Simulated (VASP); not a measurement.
# A VASP study of Ca3FeRhO6 (PBEsol + U): structure first, properties next, part 3 of 9

Wanted: the relaxed cell of Ca3FeRhO6 and its properties. The start is a cell from a database of measured crystal structures.

VASP 6.6.1; PBEsol, DFT+U (Fe d 3 eV, Rh d 3 eV), spin-polarised from a ferromagnetic start; plane waves and PAW (Ca_sv, Fe, Rh_pv, O).

Still holding for the runs below: The magnetic state follows from one typed start and may not be the lowest.

So far, gap on the k-mesh (eV): step 2 (full relaxation (PBEsol + U)) 1.33. The relaxed cell has a = 9.106, c = 10.707 Å (conventional setting).

## (3) Second relaxation

The basis stayed that of the start cell while the cell moved. A rerun from the cell reached resets it; the error of the finite cutoff stays.

INCAR reads:

```
SYSTEM = Ca3FeRhO6
PREC = Accurate
ENCUT = 520
EDIFF = 1E-06
NELM = 100
ISMEAR = 0
SIGMA = 0.05
LREAL = Auto
ALGO = Fast
GGA = PS
NBANDS = 127
ISPIN = 2
MAGMOM = 0 0 0 0 0 0 3 3 0.6 0.6 0 0 0 0 0 0 0 0 0 0 0 0
LDAU = .TRUE.
LDAUTYPE = 2
LDAUL = -1 2 2 -1
LDAUU = 0 3 3 0
LDAUJ = 0 0 0 0
LDAUPRINT = 1
LASPH = .TRUE.
LMAXMIX = 4
LORBIT = 11
LWAVE = .FALSE.
LCHARG = .FALSE.
KPAR = 8
IBRION = 2
NSW = 60
ISIF = 3
EDIFFG = -0.01
```

POSCAR reads:

```
Ca3FeRhO6
1.0
    4.5530437484      2.6287010338      3.5690670341
   -4.5530437484      2.6287010338      3.5690670341
    0.0000000000     -5.2574020675      3.5690670341
Ca Fe Rh O
6 2 2 12
Direct
    0.6187243910      0.8812756090      0.2500000000
    0.2500000000      0.6187243910      0.8812756090
    0.8812756090      0.2500000000      0.6187243910
    0.3812756090      0.1187243910      0.7500000000
    0.7500000000      0.3812756090      0.1187243910
    0.1187243910      0.7500000000      0.3812756090
    0.2500000000      0.2500000000      0.2500000000
    0.7500000000      0.7500000000      0.7500000000
    0.0000000000      0.0000000000      0.0000000000
    0.5000000000      0.5000000000      0.5000000000
    0.2992439191      0.9623634048      0.0994323076
    0.0994323076      0.2992439191      0.9623634048
    0.9623634048      0.0994323076      0.2992439191
    0.4005676924      0.5376365952      0.2007560809
    0.5376365952      0.2007560809      0.4005676924
    0.2007560809      0.4005676924      0.5376365952
    0.7007560809      0.0376365952      0.9005676924
    0.9005676924      0.7007560809      0.0376365952
    0.0376365952      0.9005676924      0.7007560809
    0.5994323076      0.4623634048      0.7992439191
    0.4623634048      0.7992439191      0.5994323076
    0.7992439191      0.5994323076      0.4623634048
```

KPOINTS reads:

```
Automatic mesh
0
Gamma
4 4 4
0 0 0
```

The projector-augmented-wave data sets are Ca_sv, Fe, Rh_pv and O (PBE family, release 64).

Started as:

```bash
$ mpirun -np 8 vasp_std
```

Output:

```text
[banner, memory and clock lines left out]
running    8 mpi-ranks, on    1 nodes
 distrk:  each k-point on    1 cores,    8 groups
 distr:  one band on    1 cores,    1 groups

 POSCAR found type information on POSCAR CaFeRhO
 POSCAR found :  4 types and      22 ions
 [... a notice as in an earlier step ...]

 [... a notice as in an earlier step ...]

 LDA part: xc-table for (Slater+PW92), standard interpolation
 POSCAR, INCAR and KPOINTS ok, starting setup
 FFT: planning ... GRIDC
 FFT: planning ... GRID_SOFT
 FFT: planning ... GRID
 WAVECAR not read
 entering main loop
       N       E                     dE             d eps       ncg     rms          rms(c)
DAV:   1     0.228845464317E+04    0.22885E+04   -0.86950E+04  6628   0.151E+03
DAV:   2     0.127893462958E+03   -0.21606E+04   -0.20125E+04  6707   0.472E+02
DAV:   3    -0.155827322404E+03   -0.28372E+03   -0.26816E+03  8086   0.169E+02
DAV:   4    -0.173588170704E+03   -0.17761E+02   -0.17423E+02  9408   0.440E+01
DAV:   5    -0.175314621653E+03   -0.17265E+01   -0.17196E+01 12464   0.106E+01    0.583E+01
RMM:   6    -0.155085619080E+03    0.20229E+02   -0.18466E+02  7309   0.419E+01    0.869E+01
RMM:   7    -0.150369655752E+03    0.47160E+01   -0.38565E+01  7385   0.202E+01    0.310E+01
RMM:   8    -0.149622875473E+03    0.74678E+00   -0.56019E+00  7350   0.682E+00    0.189E+01
RMM:   9    -0.150103684834E+03   -0.48081E+00   -0.39273E+00  8134   0.486E+00    0.141E+01
RMM:  10    -0.149665739303E+03    0.43795E+00   -0.12218E+00  8112   0.378E+00    0.318E+00
RMM:  11    -0.149638902305E+03    0.26837E-01   -0.41898E-01  9203   0.157E+00    0.919E-01
RMM:  12    -0.149662429712E+03   -0.23527E-01   -0.17289E-01 10669   0.750E-01    0.497E-01
RMM:  13    -0.149672298217E+03   -0.98685E-02   -0.81168E-02 10611   0.467E-01    0.350E-01
RMM:  14    -0.149677274534E+03   -0.49763E-02   -0.43273E-02 10630   0.322E-01    0.231E-01
RMM:  15    -0.149679406063E+03   -0.21315E-02   -0.18960E-02 10740   0.242E-01    0.151E-01
RMM:  16    -0.149680507737E+03   -0.11017E-02   -0.11523E-02 10830   0.188E-01    0.398E-02
RMM:  17    -0.149681184233E+03   -0.67650E-03   -0.66934E-03 10989   0.138E-01    0.323E-02
RMM:  18    -0.149681576385E+03   -0.39215E-03   -0.39127E-03 10805   0.106E-01    0.259E-02
RMM:  19    -0.149681818360E+03   -0.24197E-03   -0.24269E-03 10615   0.845E-02    0.132E-02
RMM:  20    -0.149681975387E+03   -0.15703E-03   -0.15465E-03 10559   0.683E-02    0.885E-03
RMM:  21    -0.149682080012E+03   -0.10462E-03   -0.10659E-03 10203   0.560E-02    0.119E-02
RMM:  22    -0.149682150074E+03   -0.70061E-04   -0.69967E-04 10079   0.462E-02    0.908E-03
RMM:  23    -0.149682199886E+03   -0.49812E-04   -0.49632E-04  9960   0.386E-02    0.733E-03
WARNING in EDDRMM: call to ZHEGV failed, returncode =   8  4     65
RMM:  24    -0.149682235044E+03   -0.35159E-04   -0.33186E-04  9969   0.332E-02    0.382E-03
WARNING in EDDRMM: call to ZHEGV failed, returncode =   6  3     62
WARNING in EDDRMM: call to ZHEGV failed, returncode =   6  3     68
WARNING in EDDRMM: call to ZHEGV failed, returncode =   6  3     75
WARNING in EDDRMM: call to ZHEGV failed, returncode =   6  3     86
RMM:  25    -0.149682257953E+03   -0.22909E-04   -0.24481E-04  9423   0.279E-02    0.472E-03
RMM:  26    -0.149682275170E+03   -0.17217E-04   -0.17354E-04  9014   0.237E-02    0.489E-03
RMM:  27    -0.149682287681E+03   -0.12511E-04   -0.12688E-04  8689   0.205E-02    0.680E-03
WARNING in EDDRMM: call to ZHEGV failed, returncode =   6  3     69
WARNING in EDDRMM: call to ZHEGV failed, returncode =   8  4     33
WARNING in EDDRMM: call to ZHEGV failed, returncode =   6  3     78
RMM:  28    -0.149682296815E+03   -0.91339E-05   -0.94191E-05  8404   0.179E-02    0.856E-03
WARNING in EDDRMM: call to ZHEGV failed, returncode =   6  3     55
RMM:  29    -0.149682304713E+03   -0.78982E-05   -0.71204E-05  8304   0.157E-02    0.480E-03
RMM:  30    -0.149682309402E+03   -0.46889E-05   -0.51938E-05  7662   0.135E-02    0.731E-03
RMM:  31    -0.149682313385E+03   -0.39832E-05   -0.38996E-05  7520   0.118E-02    0.730E-03
RMM:  32    -0.149682316174E+03   -0.27890E-05   -0.28469E-05  7015   0.102E-02    0.758E-03
WARNING in EDDRMM: call to ZHEGV failed, returncode =   6  3     32
RMM:  33    -0.149682318270E+03   -0.20957E-05   -0.21906E-05  6642   0.892E-03    0.839E-03
RMM:  34    -0.149682319911E+03   -0.16413E-05   -0.17178E-05  6383   0.784E-03    0.881E-03
WARNING in EDDRMM: call to ZHEGV failed, returncode =   6  3     20
RMM:  35    -0.149682321049E+03   -0.11375E-05   -0.12734E-05  6046   0.687E-03    0.983E-03
WARNING in EDDRMM: call to ZHEGV failed, returncode =   8  4     26
WARNING in EDDRMM: call to ZHEGV failed, returncode =   6  3     32
RMM:  36    -0.149682322087E+03   -0.10381E-05   -0.10583E-05  5845   0.609E-03    0.993E-03
WARNING in EDDRMM: call to ZHEGV failed, returncode =   8  4     14
RMM:  37    -0.149682322851E+03   -0.76381E-06   -0.80037E-06  5480   0.534E-03
   1 F= -.14968232E+03 E0= -.14968232E+03  d E =-.149682E+03  mag=    10.0000
 curvature:   0.00 expect dE= 0.000E+00 dE for cont linesearch  0.000E+00
 trial: gam= 0.00000 g(F)=  0.296E-04 g(S)=  0.670E-04 ort = 0.000E+00 (trialstep = 0.100E+01)
 search vector abs. value=  0.967E-04
 reached required accuracy - stopping structural energy minimisation
```

Run time: 6.1 min. Hardware: 8 MPI ranks of Intel Xeon 6975P-C (Granite Rapids), shared host; peak memory 6.3 GiB.

Parts of OUTCAR (step 3):

```text
  LATTYP: Found a trigonal (rhomboedric) cell.
 ALAT       =     6.3544091774
 COS(alpha) =    -0.0267939207

 Found     13 irreducible k-points:

   ENCUT  =  520.0 eV  38.22 Ry    6.18 a.u.  11.81 11.81 11.81*2*pi/ulx,y,z

   NELECT =     178.0000    total number of electrons

atom =   7  type =  2  l = 2

 onsite density matrix

spin component  1

  0.9769 -0.0000  0.0000 -0.0088 -0.0000
 -0.0000  1.0177  0.0000 -0.0000 -0.0088
  0.0000  0.0000  0.9788 -0.0000 -0.0000
 -0.0088 -0.0000 -0.0000  1.0177 -0.0000
 -0.0000 -0.0088 -0.0000 -0.0000  0.9769

spin component  2

  0.1345 -0.0000  0.0000 -0.0257 -0.0000
 -0.0000  0.2717 -0.0000  0.0000 -0.0257
  0.0000 -0.0000  0.1209 -0.0000 -0.0000
 -0.0257  0.0000 -0.0000  0.2717 -0.0000
 -0.0000 -0.0257 -0.0000 -0.0000  0.1345

 occupancies and eigenvectors

  o =  0.1209  v =  0.0000  0.0000  0.0000  0.0000  0.0000  0.0000  0.0000  1.0000  0.0000  0.0000      0.0000  0.0000  0.0000  0.0000  0.0000  0.0000  0.0000  0.0000  0.0000  0.0000
  o =  0.1298  v =  0.0000  0.0000  0.0000  0.0000  0.0000  0.0000 -0.1782  0.0000 -0.0000 -0.9840      0.0000  0.0000  0.0000  0.0000  0.0000  0.0000  0.0000  0.0000  0.0000  0.0000
  o =  0.1298  v =  0.0000  0.0000  0.0000  0.0000  0.0000 -0.9840  0.0000  0.0000 -0.1782 -0.0000      0.0000  0.0000  0.0000  0.0000  0.0000  0.0000  0.0000  0.0000  0.0000  0.0000
  o =  0.2763  v =  0.0000  0.0000  0.0000  0.0000  0.0000  0.1782  0.0000  0.0000 -0.9840 -0.0000      0.0000  0.0000  0.0000  0.0000  0.0000  0.0000  0.0000  0.0000  0.0000  0.0000
  o =  0.2763  v =  0.0000  0.0000  0.0000  0.0000  0.0000  0.0000  0.9840 -0.0000  0.0000 -0.1782      0.0000  0.0000  0.0000  0.0000  0.0000  0.0000  0.0000  0.0000  0.0000  0.0000
  o =  0.9751  v =  0.0000  0.2021  0.0000 -0.0000  0.9794  0.0000  0.0000  0.0000  0.0000  0.0000      0.0000  0.0000  0.0000  0.0000  0.0000  0.0000  0.0000  0.0000  0.0000  0.0000
  o =  0.9751  v = -0.9794 -0.0000  0.0000 -0.2021 -0.0000  0.0000  0.0000  0.0000  0.0000  0.0000      0.0000  0.0000  0.0000  0.0000  0.0000  0.0000  0.0000  0.0000  0.0000  0.0000
  o =  0.9788  v =  0.0000  0.0000 -1.0000 -0.0000  0.0000  0.0000  0.0000  0.0000  0.0000  0.0000      0.0000  0.0000  0.0000  0.0000  0.0000  0.0000  0.0000  0.0000  0.0000  0.0000
  o =  1.0195  v =  0.2021 -0.0000  0.0000 -0.9794 -0.0000  0.0000  0.0000  0.0000  0.0000  0.0000      0.0000  0.0000  0.0000  0.0000  0.0000  0.0000  0.0000  0.0000  0.0000  0.0000
  o =  1.0195  v =  0.0000  0.9794  0.0000 -0.0000 -0.2021  0.0000  0.0000  0.0000  0.0000  0.0000      0.0000  0.0000  0.0000  0.0000  0.0000  0.0000  0.0000  0.0000  0.0000  0.0000

atom =   8  type =  2  l = 2

 onsite density matrix

spin component  1

  0.9769 -0.0000  0.0000 -0.0088  0.0000
 -0.0000  1.0177  0.0000 -0.0000 -0.0088
  0.0000  0.0000  0.9788  0.0000 -0.0000
 -0.0088 -0.0000  0.0000  1.0177 -0.0000
  0.0000 -0.0088 -0.0000 -0.0000  0.9769

spin component  2

  0.1345  0.0000  0.0000 -0.0257  0.0000
  0.0000  0.2717 -0.0000 -0.0000 -0.0257
  0.0000 -0.0000  0.1209 -0.0000 -0.0000
 -0.0257 -0.0000 -0.0000  0.2717 -0.0000
  0.0000 -0.0257 -0.0000 -0.0000  0.1345

 occupancies and eigenvectors

  o =  0.1209  v =  0.0000  0.0000  0.0000  0.0000  0.0000  0.0000  0.0000  1.0000  0.0000  0.0000      0.0000  0.0000  0.0000  0.0000  0.0000  0.0000  0.0000  0.0000  0.0000  0.0000
  o =  0.1298  v =  0.0000  0.0000  0.0000  0.0000  0.0000  0.0000 -0.1782  0.0000 -0.0000 -0.9840      0.0000  0.0000  0.0000  0.0000  0.0000  0.0000  0.0000  0.0000  0.0000  0.0000
  o =  0.1298  v =  0.0000  0.0000  0.0000  0.0000  0.0000 -0.9840  0.0000  0.0000 -0.1782  0.0000      0.0000  0.0000  0.0000  0.0000  0.0000  0.0000  0.0000  0.0000  0.0000  0.0000
  o =  0.2763  v =  0.0000  0.0000  0.0000  0.0000  0.0000 -0.1782  0.0000 -0.0000  0.9840 -0.0000      0.0000  0.0000  0.0000  0.0000  0.0000  0.0000  0.0000  0.0000  0.0000  0.0000
  o =  0.2763  v =  0.0000  0.0000  0.0000  0.0000  0.0000  0.0000  0.9840 -0.0000  0.0000 -0.1782      0.0000  0.0000  0.0000  0.0000  0.0000  0.0000  0.0000  0.0000  0.0000  0.0000
  o =  0.9751  v =  0.0000  0.2021  0.0000 -0.0000  0.9794  0.0000  0.0000  0.0000  0.0000  0.0000      0.0000  0.0000  0.0000  0.0000  0.0000  0.0000  0.0000  0.0000  0.0000  0.0000
  o =  0.9751  v = -0.9794 -0.0000  0.0000 -0.2021  0.0000  0.0000  0.0000  0.0000  0.0000  0.0000      0.0000  0.0000  0.0000  0.0000  0.0000  0.0000  0.0000  0.0000  0.0000  0.0000
  o =  0.9788  v =  0.0000  0.0000 -1.0000 -0.0000  0.0000  0.0000  0.0000  0.0000  0.0000  0.0000      0.0000  0.0000  0.0000  0.0000  0.0000  0.0000  0.0000  0.0000  0.0000  0.0000
  o =  1.0195  v =  0.2021 -0.0000  0.0000 -0.9794  0.0000  0.0000  0.0000  0.0000  0.0000  0.0000      0.0000  0.0000  0.0000  0.0000  0.0000  0.0000  0.0000  0.0000  0.0000  0.0000
  o =  1.0195  v =  0.0000  0.9794  0.0000 -0.0000 -0.2021  0.0000  0.0000  0.0000  0.0000  0.0000      0.0000  0.0000  0.0000  0.0000  0.0000  0.0000  0.0000  0.0000  0.0000  0.0000

atom =   9  type =  3  l = 2

 onsite density matrix

spin component  1

  0.7885  0.2043 -0.0000 -0.0647 -0.0000
  0.2043  0.5743  0.0000  0.0000 -0.0647
 -0.0000  0.0000  0.9324  0.0000 -0.0000
 -0.0647  0.0000  0.0000  0.5743 -0.2043
 -0.0000 -0.0647 -0.0000 -0.2043  0.7885

spin component  2

  0.7687  0.1996 -0.0000 -0.0633 -0.0000
[...]
o =  0.9210  v =  0.4847 -0.4162  0.0000  0.3214  0.6990  0.0000  0.0000  0.0000  0.0000  0.0000      0.0000  0.0000  0.0000  0.0000  0.0000  0.0000  0.0000  0.0000  0.0000  0.0000
  o =  0.9324  v = -0.0000  0.0000  1.0000 -0.0000 -0.0000  0.0000  0.0000  0.0000  0.0000  0.0000      0.0000  0.0000  0.0000  0.0000  0.0000  0.0000  0.0000  0.0000  0.0000  0.0000

 E-fermi :   4.9671

 spin component 1
 k-point     1 :       0.0000    0.0000    0.0000
  band No.  band energies     occupation
    ...
     90       3.5255      1.00000
     91       3.5340      1.00000
     92       4.3929      1.00000
     93       4.5739      1.00000
     94       4.5739      1.00000
     95       7.7129      0.00000
     96       7.7134      0.00000
     97       7.8126      0.00000
     98       7.8128      0.00000
     99       8.2589      0.00000
    ...

 k-point     2 :       0.2500    0.0000   -0.0000
  band No.  band energies     occupation
    ...
     90       3.8938      1.00000
     91       3.9983      1.00000
     92       4.2957      1.00000
     93       4.5102      1.00000
     94       4.5141      1.00000
     95       7.7344      0.00000
     96       7.7428      0.00000
     97       7.8237      0.00000
     98       7.8533      0.00000
     99       8.7193      0.00000
    ...

 k-point     3 :       0.5000    0.0000   -0.0000
  band No.  band energies     occupation
    ...
     90       3.9701      1.00000
     91       4.2709      1.00000
     92       4.2709      1.00000
     93       4.3917      1.00000
     94       4.3917      1.00000
     95       7.7527      0.00000
     96       7.7533      0.00000
     97       7.8730      0.00000
     98       7.8734      0.00000
     99       9.4250      0.00000
    ...

 k-point     4 :       0.2500    0.2500   -0.0000
  band No.  band energies     occupation
    ...
     90       4.0808      1.00000
     91       4.2194      1.00000
     92       4.3008      1.00000
     93       4.3280      1.00000
     94       4.4094      1.00000
     95       7.7704      0.00000
     96       7.7869      0.00000
     97       7.8532      0.00000
     98       7.9061      0.00000
     99       9.1305      0.00000
    ...

  Total       -0.0759429     -0.0759429     -0.1379791      0.0000000     -0.0000000      0.0000000
  in kB       -0.4747321     -0.4747321     -0.8625317      0.0000000     -0.0000000      0.0000000
  external PRESSURE =      -0.6039986 kB  Pullay stress =       0.0000000 kB

  energy-cutoff  :      520.00
  volume of cell :      256.30
      direct lattice vectors                 reciprocal lattice vectors
     4.553043748  2.628701034  3.569067034     0.109816647  0.063402671  0.093395089
    -4.553043748  2.628701034  3.569067034    -0.109816647  0.063402671  0.093395089
     0.000000000 -5.257402068  3.569067034     0.000000000 -0.126805342  0.093395089

 POSITION                                       TOTAL-FORCE (eV/Angst)
 -----------------------------------------------------------------------------------
     -1.19541      2.62870      6.24587        -0.002967     -0.000000      0.000000
     -1.67882     -2.34960      6.24587         0.001483     -0.002569      0.000000
      2.87423     -0.27910      6.24587         0.001483      0.002569      0.000000
      1.19541     -2.62870      4.46133         0.002967     -0.000000      0.000000
      1.67882      2.34960      4.46133        -0.001483      0.002569      0.000000
     -2.87423      0.27910      4.46133        -0.001483     -0.002569      0.000000
      0.00000      0.00000      2.67680         0.000000     -0.000000      0.000000
      0.00000      0.00000      8.03040         0.000000     -0.000000      0.000000
      0.00000      0.00000      0.00000         0.000000     -0.000000      0.000000
      0.00000      0.00000      5.35360         0.000000     -0.000000      0.000000
     -3.01921      2.79363      4.85764         0.003478     -0.005806     -0.001003
     -0.90975     -4.01153      4.85764         0.003289      0.005915     -0.001003
      3.92896      1.21790      4.85764        -0.006767     -0.000109     -0.001003
     -0.62408      1.41080      4.06503        -0.006767      0.000109      0.001003
      1.53383     -0.16493      4.06503         0.003478      0.005806      0.001003
     -0.90975     -1.24587      4.06503         0.003289     -0.005915      0.001003
      3.01921     -2.79363      5.84956        -0.003478      0.005806      0.001003
      0.90975      4.01153      5.84956        -0.003289     -0.005915      0.001003
     -3.92896     -1.21790      5.84956         0.006767      0.000109      0.001003
      0.62408     -1.41080      6.64218         0.006767     -0.000109     -0.001003
     -1.53383      0.16493      6.64218        -0.003478     -0.005806     -0.001003
      0.90975      1.24587      6.64218        -0.003289      0.005915     -0.001003
 -----------------------------------------------------------------------------------
    total drift:                                0.000000     -0.000000      0.000000

  FREE ENERGIE OF THE ION-ELECTRON SYSTEM (eV)
  ---------------------------------------------------
  free  energy   TOTEN  =      -149.6823228505 eV

  energy  without entropy=     -149.6823228505  energy(sigma->0) =     -149.68232285

 total charge
# of ion       s       p       d       tot
------------------------------------------
    1        2.030   5.866   0.284   8.181
    2        2.030   5.866   0.284   8.181
    3        2.030   5.866   0.284   8.181
    4        2.030   5.866   0.284   8.181
    5        2.030   5.866   0.284   8.181
    6        2.030   5.866   0.284   8.181
    7        0.367   0.505   5.876   6.748
    8        0.367   0.505   5.876   6.748
    9        0.377   6.406   7.176  13.959
   10        0.377   6.406   7.176  13.959
   11        1.554   3.435   0.000   4.989
   12        1.554   3.435   0.000   4.989
   13        1.554   3.435   0.000   4.989
   14        1.554   3.435   0.000   4.989
   15        1.554   3.435   0.000   4.989
   16        1.554   3.435   0.000   4.989
   17        1.554   3.435   0.000   4.989
   18        1.554   3.435   0.000   4.989
   19        1.554   3.435   0.000   4.989
   20        1.554   3.435   0.000   4.989
   21        1.554   3.435   0.000   4.989
   22        1.554   3.435   0.000   4.989
--------------------------------------------------
tot         32.310  90.240  27.810 150.360

[... 6 parts as in an earlier step ...]

[... 11 further parts left out ...]
```

CONTCAR:

```
Ca3FeRhO6
   1.00000000000000
     4.5530437484000004    2.6287010338000001    3.5690670341000001
    -4.5530437484000004    2.6287010338000001    3.5690670341000001
     0.0000000000000000   -5.2574020675000002    3.5690670341000001
  Ca              Fe              Rh              O
     6     2     2    12
Direct
     0.6187243910000007    0.8812756089999993    0.2500000000000000
     0.2500000000000000    0.6187243910000007    0.8812756089999993
     0.8812756089999993    0.2500000000000000    0.6187243910000007
     0.3812756089999993    0.1187243910000007    0.7500000000000000
     0.7500000000000000    0.3812756089999993    0.1187243910000007
     0.1187243910000007    0.7500000000000000    0.3812756089999993
     0.2500000000000000    0.2500000000000000    0.2500000000000000
     0.7500000000000000    0.7500000000000000    0.7500000000000000
     0.0000000000000000    0.0000000000000000    0.0000000000000000
     0.5000000000000000    0.5000000000000000    0.5000000000000000
     0.2992439191000003    0.9623634048000014    0.0994323075999972
     0.0994323075999972    0.2992439191000003    0.9623634048000014
     0.9623634048000014    0.0994323075999972    0.2992439191000003
     0.4005676924000028    0.5376365951999986    0.2007560808999997
     0.5376365951999986    0.2007560808999997    0.4005676924000028
     0.2007560808999997    0.4005676924000028    0.5376365951999986
     0.7007560808999997    0.0376365951999986    0.9005676924000028
     0.9005676924000028    0.7007560808999997    0.0376365951999986
     0.0376365951999986    0.9005676924000028    0.7007560808999997
     0.5994323075999972    0.4623634048000014    0.7992439191000003
     0.4623634048000014    0.7992439191000003    0.5994323075999972
     0.7992439191000003    0.5994323075999972    0.4623634048000014
```

Little changed from the start: no atom moved by 0.005 Å and no cell edge by 0.1 %.

Numbers from this step:

* free energy (TOTEN): -149.6823 eV
* Fermi energy: 4.967 eV
* pressure: -0.06040 GPa
* SCF cycles over all ionic steps: 37
* gap on the k-mesh: 1.329 eV
* least direct gap on the k-mesh: 1.331 eV

It ends with a largest force of 0.007 eV/Å and a pressure of -0.06 GPa. The volume moved by under 0.01 %: the run met its threshold at the first step.

(Continued in part 4 of 9.)

[Lines on the potential files, build, host, timing and source positions are cut from VASP's logs without a mark.]

[Logs are printed without paths, hosts, clocks, repeated set-up lines and the standing remarks that a program may print on its own settings, such as how far it seeks lower states.]

[Hosts, paths, dates, database ids (printed as entryN), source tags and the programs' standing remarks are cut or masked in the printed files.]

[A measured line is paired with the nearest computed mode of its activity, which favours agreement.]

[In band tables of VASP the shares of atoms and orbitals are scaled to a sum of 1 inside the atoms' spheres.]
